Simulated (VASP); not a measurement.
Method: PBE GGA, VASP's PBE PAW potentials (set 64) (plane waves; VASP 6.6.1).

The input files of a VASP run:

**KPOINTS**
```
Automatic mesh
0
Gamma
14 14 14
0 0 0
```

**POSCAR**
```
ZrN
1.0
  0.0000000000   2.2832871665   2.2832871665
  2.2832871665   0.0000000000   2.2832871665
  2.2832871665   2.2832871665   0.0000000000
Zr N
1 1
Cart
  0.0000000000   0.0000000000   0.0000000000
  2.2832871665   2.2832871665   2.2832871665
```

**INCAR**
```
LCHARG = .FALSE.
ISMEAR = 1   ! Methfessel-Paxton
PREC = Accurate
LWAVE = .FALSE.
NELM = 100
LREAL = .FALSE.   ! projection in real space or not
NSW = 40   ! most ionic steps
LMAXMIX = 4
SYSTEM = ZrN
ALGO = Normal   ! blocked Davidson
SIGMA = 0.1
GGA = PE
EDIFFG = -0.02
IBRION = 2   ! conjugate gradients
EDIFF = 1E-6   ! SCF stop (eV)
ENCUT = 620   ! plane-wave cut-off (eV)
LASPH = .TRUE.   ! aspherical one-centre terms
PSTRESS = 50   ! kbar
ISIF = 3   ! ions, shape and volume
```

POTCAR, in this order: Zr_sv N (PBE.64 set). Program: vasp_std.

The run wrote:

File OSZICAR:
```
       N       E                     dE             d eps       ncg     rms          rms(c)
DAV:   1     0.150423791607E+03    0.15042E+03   -0.10592E+04  2496   0.162E+03
DAV:   2    -0.152186865763E+02   -0.16564E+03   -0.15671E+03  2928   0.404E+02
DAV:   3    -0.234833236154E+02   -0.82646E+01   -0.80940E+01  3420   0.906E+01
DAV:   4    -0.238199287576E+02   -0.33661E+00   -0.33640E+00  3452   0.159E+01
DAV:   5    -0.238264230424E+02   -0.64943E-02   -0.64934E-02  3372   0.207E+00    0.228E+01
DAV:   6    -0.204355987543E+02    0.33908E+01   -0.17438E+01  3112   0.352E+01    0.936E+00
DAV:   7    -0.203819779711E+02    0.53621E-01   -0.11990E+00  3400   0.904E+00    0.658E+00
DAV:   8    -0.203695319737E+02    0.12446E-01   -0.21732E-01  2948   0.447E+00    0.118E+00
DAV:   9    -0.203616675660E+02    0.78644E-02   -0.58191E-02  3192   0.165E+00    0.476E-01
DAV:  10    -0.203614914414E+02    0.17612E-03   -0.35269E-03  2908   0.710E-01    0.185E-01
DAV:  11    -0.203614874372E+02    0.40042E-05   -0.27904E-04  3040   0.181E-01    0.283E-02
DAV:  12    -0.203614837911E+02    0.36461E-05   -0.68495E-06  3132   0.306E-02    0.638E-03
DAV:  13    -0.203614838237E+02   -0.32548E-07   -0.23458E-07  1752   0.598E-03
   1 F= -.19618514E+02 E0= -.19618179E+02  d E =-.196185E+02
```

OUTCAR:
```
------------------------ aborting loop because EDIFF is reached ----------------------------------------
  FORCE on cell =-STRESS in cart. coord.  units (eV):
  Direction    XX          YY          ZZ          XY          YZ          ZX
  --------------------------------------------------------------------------------------
  Total        0.7368387      0.7368387      0.7368387      0.0000000      0.0000000      0.0000000
  in kB       49.5874064     49.5874064     49.5874064      0.0000000      0.0000000      0.0000000
  external PRESSURE =      -0.4125936 kB  Pullay stress =      50.0000000 kB
  volume of cell :       23.81
      direct lattice vectors                 reciprocal lattice vectors
     0.000000000  2.283287167  2.283287167    -0.218982530  0.218982530  0.218982530
     2.283287167  0.000000000  2.283287167     0.218982530 -0.218982530  0.218982530
     2.283287167  2.283287167  0.000000000     0.218982530  0.218982530 -0.218982530
  FREE ENERGIE OF THE ION-ELECTRON SYSTEM (eV)
  ---------------------------------------------------
  free  energy   TOTEN  =       -20.3614838237 eV

  energy  without entropy=      -20.3604776728  energy(sigma->0) =      -20.36114844
  enthalpy is  TOTEN    =       -19.6185142571 eV   P V=        0.7429695665

 reached required accuracy - stopping structural energy minimisation
```
(Selected blocks of OUTCAR.)

The compound is ZrN in the rock salt structure. It was relaxed first under an external pressure of 5 GPa. The electron count is odd and the run is not spin-polarised, which forces a metal.
